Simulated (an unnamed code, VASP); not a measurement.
# Cross-check of WSe2 between VASP and the unnamed code

Wanted: the spread between two codes on one cell, functional and k mesh. The cell comes out of the VASP series on this material, whose earlier steps may have relaxed, scaled or displaced it; both programs get it as it stands.

Method: plane waves, with VASP 6.6.1 beside it; band structure at HSE06, in the unnamed code.

## Step 1: Starting point

Symmetry: P6_3/mmc, No. 194, hexagonal system. The conventional cell has a = 3.298 Å, b = 3.298 Å, c = 13.077 Å, α = 90.00°, β = 90.00°, γ = 120.00°. Nearest to W lie 6 Se at 2.54 Å. Nearest to Se lie 3 W at 2.54 Å. Farther neighbours and most contacts between anions are not listed.

As a file:

```cif
data_structure
_symmetry_space_group_name_H-M 'P 1'
_symmetry_Int_Tables_number 1
_cell_length_a 3.2980
_cell_length_b 3.2980
_cell_length_c 13.0766
_cell_angle_alpha 90.000
_cell_angle_beta 90.000
_cell_angle_gamma 120.000
_cell_volume 123.18
loop_
_atom_site_label
_atom_site_type_symbol
_atom_site_fract_x
_atom_site_fract_y
_atom_site_fract_z
_atom_site_occupancy
W1 W 0.33333 0.66667 0.25000 1
W2 W 0.66667 0.33333 0.75000 1
Se3 Se 0.33333 0.66667 0.62108 1
Se4 Se 0.66667 0.33333 0.12108 1
Se5 Se 0.33333 0.66667 0.87892 1
Se6 Se 0.66667 0.33333 0.37892 1
```

## Step 2: unnamed code: band structure, HSE06

The unnamed code runs on its default PAW (the set named soft_2) files.

Levels along a path test the potential and the projectors away from the mesh points.

The input, input.yaml:

```yaml
crystal:
  lattice:
    - [3.2980472112, 0.0, 0.0]
    - [-1.6490236056, 2.8561926678, 0.0]
    - [0.0, 0.0, 13.0765914248]
  atoms:
    - { symbol: W, position: [0.3333333333, 0.6666666667, 0.25] }
    - { symbol: W, position: [0.6666666667, 0.3333333333, 0.75] }
    - { symbol: Se, position: [0.3333333333, 0.6666666667, 0.6210803534] }
    - { symbol: Se, position: [0.6666666667, 0.3333333333, 0.1210803534] }
    - { symbol: Se, position: [0.3333333333, 0.6666666667, 0.8789196466] }
    - { symbol: Se, position: [0.6666666667, 0.3333333333, 0.3789196466] }
hamiltonian:
  xc: { exchange: pbe, correlation: pbe, exx: { coeff: 0.25, omega: 0.2 } }
  pseudopotentials: { kind: paw }
kpoints:
  mp_grid: { grid: [5, 5, 1] }
  band_path:
    path:
      - [0.0, 0.0, 0.0]
      - [0.4, 0.0, 0.0]
      - [0.4, 0.2, 0.0]
      - [0.2, 0.2, 0.0]
      - [0.0, 0.0, 0.1]
      - [0.0, 0.0, 0.5]
      - [0.4, 0.0, 0.5]
      - [0.4, 0.2, 0.5]
      - [0.2, 0.2, 0.5]
      - [0.5, 0.0, 0.4]
      - [0.33333, 0.33333, 0.0]
      - [0.33333, 0.33333, 0.5]
    npoints: 1
scf:
  occupations: { method: gaussian, width: 0.05 }
  n_extra_bands: 9
output:
  forces: true
  stress: true
  eigenvalues: true
```

Started as:

```
> dft run input.yaml --threads 4 --pin off --max-ram 9216MiB --backend cpu --events-out ev --progress --plain --runs-dir out
```

Numbers of over 12 decimals in the logs are rounded to 6 here.

Log:

```text
Warning: output.stress: scf.convergence.dr2_threshold = 1e-7 eV (the SCF's general default) is looser than the 6e-10 eV advised for a printed stress (1e-10 eV for each atom of the cell: 6). What an SCF threshold leaves in a stress goes as its square root, and in the free energy as the threshold itself, and one threshold admits the most on a small cell: [figures from the program's tests cut] Set scf.convergence.dr2_threshold to 6e-10 eV or tighter. The threshold is an SCF's pass mark: one that does not reach it within its budget of iterations ends unconverged, or closes short of it on a stop that the run arms, and scf.convergence.dr2_threshold's page says what that costs each kind of run
Warning: output.stress: scf.exx.energy_threshold = 1e-6 eV is looser than the 6e-8 eV advised for a stress under a hybrid functional (1e-8 eV for each atom of the cell: 6). Every SCF of the exchange loop can meet its threshold on dr2 while the loop round them stops early: no threshold on dr2 bounds what that leaves in the stress. Set scf.exx.energy_threshold to 6e-8 eV or tighter. The threshold is the loop's pass mark: a loop that does not reach it within its budget of cycles ends unconverged, and scf.exx.energy_threshold's page has the law
scf.n_extra_bands = 9 over 46 filled bands (N_el = 92.0): the run solves 55 bands
Engine: dft, aarch64-unknown-linux-gnu
Pseudopotentials: kind: paw
Pseudopotential: W, paw, valence charge 14, recommended cutoff 420 eV (normal), W.paw
Pseudopotential: Se, paw, valence charge 16, recommended cutoff 420 eV (normal), Se.paw
Functional definition: unnamed
  parameter a_1 = 0.25
  parameter omega_1 = 0.2/angstrom
  exchange = pbe_x + (-a_1)*pbe_x_sr(omega_1) + a_1*exact_x_sr(omega_1)
  correlation = pbe_c
Crystal: 6 atoms, lattice volume = 123.180 Å³
Basis set: ecut = 420 eV, 2455 PW (Γ), exchange–correlation on 48×48×180 points (8 copies of the dense FFT grid, shifted against one another)
Bands: 55, of which v1, the nominal top of the filled ones, is band 46 counted from 1 (45 counted from 0)
Symmetry: 24 space group operations
Space group: P63/mmc (ITA 194), of the structure as read, at distance tolerance 5.0e-5 Å
k-points: 5 of 25
Non-local potential: W, projectors of the file, l = 0: 3, l = 1: 2, l = 2: 2, l = 3: 1
Non-local potential: Se, projectors of the file, l = 0: 2, l = 1: 2, l = 2: 3, l = 3: 1
PAW form: soft (Blöchl's): semilocal exchange-correlation on the pseudo side does not see the compensation charge
PAW frozen core: W, regenerated for the run's functional, and the local potential with it (the file was generated under x = pbe(κ = 0.804, μ = 0.219515), c = pbe(β = 0.066725))
PAW frozen core: Se, regenerated for the run's functional, and the local potential with it (the file was generated under x = pbe(κ = 0.804, μ = 0.219515), c = pbe(β = 0.066725))
PAW one-centre angular grid: W, 590 points (default); XC on 64 Gauss nodes
PAW one-centre angular grid: Se, 590 points (default); XC on 64 Gauss nodes
Initial density: superposition of atomic densities (neutral atoms: chi_scale 0, normalization atom), corrected by the library's trained network
Initial wavefunctions: pseudopotential atomic-orbital guess
Functional: x = pbe(κ = 0.804, μ = 0.219515), c = pbe(β = 0.066725), warm-up for x = pbe(κ = 0.804, μ = 0.219515) + 0.25 (exact − pbe) at short range (hse, ω = 0.2 Å⁻¹), c = pbe(β = 0.066725)
SCF iter   1: F=—  HF=-42649.197801 eV  |F-HF|=—  |Δ(HF+E_count)|=         —  Δρ=6.44e-3  dr2=6.43e-2  ethr=1.77e-3  ⟨swp⟩=5.8  Hψ=1039  notcnv=0
preconditioner: auto → none  [insulator: Δε(μ)=1.013 eV  Ē_g=8.654 eV  σ=0.050 eV  W_gap=1.00  n_scr=40 (ndim 8)  ℏωp=20.1 eV  f_vac=0.046  D(μ)=0.00/eV (n_scr^D=0)]
SCF iter   2: F=—  HF=-42649.233292 eV  |F-HF|=—  |Δ(HF+E_count)|=   3.55e-2  Δρ=7.66e-3  dr2=2.65e-1  ethr=6.99e-5  ⟨swp⟩=4.2  Hψ=762  notcnv=0
iter 3 solved again at ethr=6.96e-6 eV; its pass at ethr=6.99e-5 eV (dr2=6.41e-3 eV) is discarded
SCF iter   3: F=—  HF=-42649.197617 eV  |F-HF|=—  |Δ(HF+E_count)|=   3.57e-2  Δρ=2.16e-3  dr2=6.46e-3  ethr=6.96e-6  ⟨swp⟩=2.0  Hψ=1180  notcnv=0
SCF iter   4: F=—  HF=-42649.198834 eV  |F-HF|=—  |Δ(HF+E_count)|=   1.22e-3  Δρ=7.85e-4  dr2=2.01e-4  ethr=6.96e-6  ⟨swp⟩=3.0  Hψ=555  notcnv=0
SCF iter   5: F=-42649.199257 eV  HF=-42649.199253 eV  |F-HF|=3.40e-6  |Δ(HF+E_count)|=   4.20e-4  Δρ=1.21e-4  dr2=6.63e-6  ethr=2.19e-7  ⟨swp⟩=3.0  Hψ=641  notcnv=0
SCF 1 stopped early in 5 iterations: F = -42649.199257 eV  dr2 = 6.63e-6
  greatest PAW one-centre occupation: 1.000 electrons in one spin orbital (limit 2), on the Se atom at site 4 (counted from 0), in its partial waves of l = 2
Initial density: handed on by an earlier stage of this run
Initial wavefunctions: those handed on with the density
Functional: x = pbe(κ = 0.804, μ = 0.219515) + 0.25 (exact − pbe) at short range (hse, ω = 0.2 Å⁻¹), c = pbe(β = 0.066725)
[...]
greatest PAW one-centre occupation: 1.000 electrons in one spin orbital (limit 2), on the Se atom at site 5 (counted from 0), in its partial waves of l = 2
hybrid outer 1: dexx = +2.075e-2 eV, tail = 1.90e-4 eV
Exchange kernel: α = 0.2500, screened, ω = 0.2000 Å⁻¹, Wigner–Seitz truncation, v(0) = 1098.6847 eV·Å³, q-mesh 5×5×1, nearest image of the exchange supercell L = 13.08 Å, pair-density grid 15×15×60, without the augmentation charges, whose exchange is taken in its separable form by FFT convolution over the k-point mesh (sized by the pseudopotential files, 20×20×90 at the most), smooth part of the exact exchange by density-matrix convolution
Frozen-core exchange: fock
SCF iter   1: F=—  HF=-42657.124426 eV  |F-HF|=—  |Δ(HF+E_count)|=         —  Δρ=5.77e-5  dr2=2.27e-6  ethr=1.03e-6  ⟨swp⟩=3.8  Hψ=559  notcnv=0
preconditioner: auto → none  [insulator: Δε(μ)=1.507 eV  Ē_g=9.947 eV  σ=0.050 eV  W_gap=1.00  n_scr=40 (ndim 8)  ℏωp=20.1 eV  f_vac=0.050  D(μ)=0.00/eV (n_scr^D=0)]
SCF iter   2: F=—  HF=-42657.124429 eV  |F-HF|=—  |Δ(HF+E_count)|=   2.83e-6  Δρ=2.75e-5  dr2=1.17e-6  ethr=2.30e-9  ⟨swp⟩=4.0  Hψ=879  notcnv=0
SCF iter   3: F=—  HF=-42657.124429 eV  |F-HF|=—  |Δ(HF+E_count)|=   2.38e-7  Δρ=6.89e-6  dr2=2.65e-7  ethr=1.11e-9  ⟨swp⟩=3.0  Hψ=663  notcnv=0
SCF iter   4: F=—  HF=-42657.124430 eV  |F-HF|=—  |Δ(HF+E_count)|=   9.90e-7  Δρ=6.24e-6  dr2=5.14e-8  ethr=1.46e-10  ⟨swp⟩=4.2  Hψ=748  notcnv=0
SCF iter   5: F=—  HF=-42657.124430 eV  |F-HF|=—  |Δ(HF+E_count)|=   1.22e-8  Δρ=2.04e-6  dr2=2.24e-8  ethr=4.96e-11  ⟨swp⟩=3.0  Hψ=555  notcnv=0
SCF iter   6: F=—  HF=-42657.124430 eV  |F-HF|=—  |Δ(HF+E_count)|=   4.60e-9  Δρ=2.59e-7  dr2=4.34e-9  ethr=1.81e-11  ⟨swp⟩=3.0  Hψ=550  notcnv=0
SCF iter   7: F=—  HF=-42657.124430 eV  |F-HF|=—  |Δ(HF+E_count)|=   2.74e-8  Δρ=1.51e-6  dr2=7.80e-9  ethr=2.35e-12 (applied; sched 1.00e-12)  ⟨swp⟩=4.8  Hψ=782  notcnv=0
SCF iter   8: F=-42657.124430 eV  HF=-42657.124430 eV  |F-HF|=3.20e-10  |Δ(HF+E_count)|=   1.41e-9  Δρ=3.67e-7  dr2=3.89e-10  ethr=1.77e-12 (applied; sched 1.00e-12)  ⟨swp⟩=3.6  Hψ=599  notcnv=0
SCF 3 converged in 8 iterations: F = -42657.124430 eV  dr2 = 3.89e-10
  Residual-converged pass: ⟨swp⟩=3.0  Hψ=598  notcnv=0  max |occ|·‖R‖ = 7.6e-7 eV (tolerance 7.7e-7 eV)  dr2=3.96e-10  dr2_onsite=1.60e-10  max |Δocc| = 1.7e-109
hybrid outer 2: dexx = +1.479e-6 eV, tail = 6.13e-8 eV, Δε = 1.44e-3 eV (about 5.17e-5 eV left of the loop's levels), ΔF = 8.31e-3 eV/Å (tail 1.41e-3)
Exchange kernel: α = 0.2500, screened, ω = 0.2000 Å⁻¹, Wigner–Seitz truncation, v(0) = 1098.6847 eV·Å³, q-mesh 5×5×1, nearest image of the exchange supercell L = 13.08 Å, pair-density grid 15×15×60, without the augmentation charges, whose exchange is taken in its separable form by FFT convolution over the k-point mesh (sized by the pseudopotential files, 20×20×90 at the most), smooth part of the exact exchange by density-matrix convolution
Frozen-core exchange: fock
SCF iter   1: F=—  HF=-42657.124430 eV  |F-HF|=—  |Δ(HF+E_count)|=         —  Δρ=1.09e-6  dr2=9.28e-10  ethr=3.33e-10  ⟨swp⟩=5.6  Hψ=595  notcnv=0
preconditioner: auto → none  [insulator: Δε(μ)=1.507 eV  Ē_g=9.946 eV  σ=0.050 eV  W_gap=1.00  n_scr=40 (ndim 8)  ℏωp=20.1 eV  f_vac=0.050  D(μ)=0.00/eV (n_scr^D=0)]
SCF iter   2: F=-42657.124430 eV  HF=-42657.124430 eV  |F-HF|=1.46e-11  |Δ(HF+E_count)|=  5.82e-10  Δρ=3.02e-7  dr2=1.31e-10  ethr=2.51e-12 (applied; sched 1.00e-12)  ⟨swp⟩=4.0  Hψ=855  notcnv=0
SCF 4 converged in 2 iterations: F = -42657.124430 eV  dr2 = 1.31e-10
  Residual-converged pass: ⟨swp⟩=2.0  Hψ=349  notcnv=0  max |occ|·‖R‖ = 1.5e-6 eV (tolerance 1.5e-6 eV)  dr2=1.31e-10  dr2_onsite=1.98e-11  max |Δocc| = 1.1e-111
hybrid outer 3: dexx = +6.721e-10 eV, tail = 3.16e-10 eV, Δε = 4.12e-5 eV (about 5.59e-6 eV left of the loop's levels), ΔF = 1.29e-4 eV/Å (tail 1.01e-4)
NSCF: frozen V_eff on 12 k-points
hybrid SCF converged: 3 outer / 17 inner (+5 warm-up), last move |dexx| = 6.72e-10 eV, tail = 3.16e-10 eV
Stability not checked: this state was not tested for a lower state beside it, because the functional holds exact exchange (a hybrid, or Hartree-Fock), whose exchange loop this test does not read (fock_operator; see scf.lower_state_search)
Free energy (F): -42657.124430 eV
Frozen-core exchange: fock
Harris-Foulkes:  -42657.124430 eV  (|F-HF|=1.46e-11)
Internal energy: -42657.124430 eV  (E = F + TS)
E sigma→0 (E₀):  -42657.124430 eV
Fermi energy:    13.100966 eV
--- Per-component energies (eV) ---
  E_band       = -1960.448524
  E_kinetic    = 1370.471653
  E_local      = -11493.739074  (includes V_loc(G=0)·N_el)
  E_nonlocal   = -2380.237945
  E_hartree    = 5520.286664
  E_xc         = -759.288438
  E_vxc        = -693.959107  (∫ρ·V_xc dr)
  E_exx        = -355.743863  (= α·E_x^exact, valence–valence)
  E_paw        = -24606.343746  (= ΣΔE_a)
  E_vpaw       = 907.932919  (= ΣTr[D̂ρ^β])
  E_aug_tail   = -0.002498  (compensation charges beyond the density's cutoff)
  E_ewald      = -9942.397469
  E_core_change = -10.129713  (= ΣΔE_core)
  E_smearing   = -0.000000  (= −TS)
  E_closure    = 0.000000  (closes the sum)
  Σ components = -42657.124430   (vs F -42657.124430, Δ=0.00e0)
--- Forces (eV/Å), atoms counted from 1 ---
  atom   1  W      0.00000000     0.00000000     0.00000000
  atom   2  W      0.00000000    -0.00000000    -0.00000000
  atom   3  Se     0.00000000     0.00000000     0.66569365
  atom   4  Se    -0.00000000     0.00000000     0.66569365
  atom   5  Se     0.00000000    -0.00000000    -0.66569365
  atom   6  Se    -0.00000000    -0.00000000    -0.66569365
  max |Σ_I F_I| component: 1.45e-17 eV/Å
--- Stress (GPa, compression-positive) ---
       -2.159507       0.000000      -0.000000
        0.000000      -2.159507      -0.000000
       -0.000000      -0.000000      -2.746747
  P = ⅓ Tr σ = -2.3553 GPa (-23.553 kbar)
--- Band table (eV; the first three rows and the last of 5) ---
  k-point 0: bands = [... 42 lower, 10.7507, 11.0175, 11.1668, 12.3487, 15.6596, 15.6596, 15.7122, 15.7122, ... 5 higher]
  k-point 1: bands = [... 42 lower, 10.0870, 10.8827, 11.1028, 11.3667, 14.3564, 15.0718, 15.2039, 15.2065, ... 5 higher]
  k-point 2: bands = [... 42 lower, 10.5152, 10.7422, 10.8098, 10.9554, 14.8882, 14.9893, 15.0938, 15.4381, ... 5 higher]
  k-point 4: bands = [... 42 lower, 9.3509, 9.7207, 11.5755, 11.8557, 14.6362, 14.7291, 15.3085, 15.8230, ... 5 higher]
```

Elapsed: 66 s, on 4 threads of Arm Neoverse V2, shared host; peak memory 1.1 GiB.

[end of part 1 of 2]

[Lines on the potential files, build, host, timing and source positions are cut from VASP's logs without a mark.]

[Logs are printed without paths, hosts, clocks, repeated set-up lines and the standing remarks that a program may print on its own settings, such as how far it seeks lower states.]

[Hosts, paths, dates, database ids (printed as entryN), source tags and the programs' standing remarks are cut or masked in the printed files.]
